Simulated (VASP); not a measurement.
All values below come from revTPSS meta-GGA, VASP's PBE PAW potentials (set 64) (plane waves; VASP).

VASP input:

File KPOINTS:
```
Automatic
0
G
 4 4 6
```

POSCAR:
```
PbO2
1.0
  5.0310236786   0.0000000000   0.0000000000
  0.0000000000   5.0310236786   0.0000000000
  0.0000000000   0.0000000000   3.4477584657
Pb O
2 4
Direct
  0.0000000000   1.0000000000   0.0000000000
  0.5000000000   0.5000000000   0.5000000000
  0.3075673432   0.3075673432   0.0000000000
  0.8075673432   0.1924326568   0.5000000000
  0.1924326568   0.8075673432   0.5000000000
  0.6924326568   0.6924326568   1.0000000000
```

INCAR:
```
ALGO = Normal
EDIFF = 1E-6
EDIFFG = -0.02
ENCUT = 520
IBRION = 2
ISIF = 3
ISMEAR = 0
LASPH = .TRUE.
LCHARG = .FALSE.
LMAXMIX = 4
LMIXTAU = .TRUE.
LREAL = .FALSE.
LWAVE = .FALSE.
METAGGA = RTPSS
NELM = 100
NSW = 60
PREC = Accurate
SIGMA = 0.05
SYSTEM = PbO2
```

POTCAR, in this order: Pb_d O (PBE.64 set). Program: vasp_std.

### Question
What does the run give for the energy per atom (σ→0)?

### Answer

```
Property                      Result
---------------------  -------------
energy per atom (σ→0)  8.266 eV/atom
```

**OSZICAR**
```
...
DAV:  15     0.495936451306E+02   -0.33361E-03   -0.97326E-04  1881   0.299E-01    0.971E-02
DAV:  16     0.495935198195E+02   -0.12531E-03   -0.13112E-03  2228   0.288E-01    0.129E-02
DAV:  17     0.495934779220E+02   -0.41897E-04   -0.87559E-05  1664   0.801E-02    0.683E-03
DAV:  18     0.495934787946E+02    0.87255E-06   -0.10097E-05  1934   0.314E-02    0.299E-03
DAV:  19     0.495934767627E+02   -0.20319E-05   -0.25527E-06  1300   0.201E-02    0.132E-03
DAV:  20     0.495934743811E+02   -0.23815E-05   -0.16129E-06   975   0.138E-02    0.153E-03
DAV:  21     0.495934743864E+02    0.52896E-08   -0.19218E-07   884   0.490E-03
   1 F= 0.49593474E+02 E0= 0.49593499E+02  d E =0.495935E+02
```

The compound is PbO2 in the rutile structure. It was relaxed first. The start is the result of an earlier pass. VASP counts the energy from the reference atoms of the PBE potentials, not from revTPSS atoms, so the positive sign doesn't mean that the crystal is unbound, and the value is no cohesive energy.
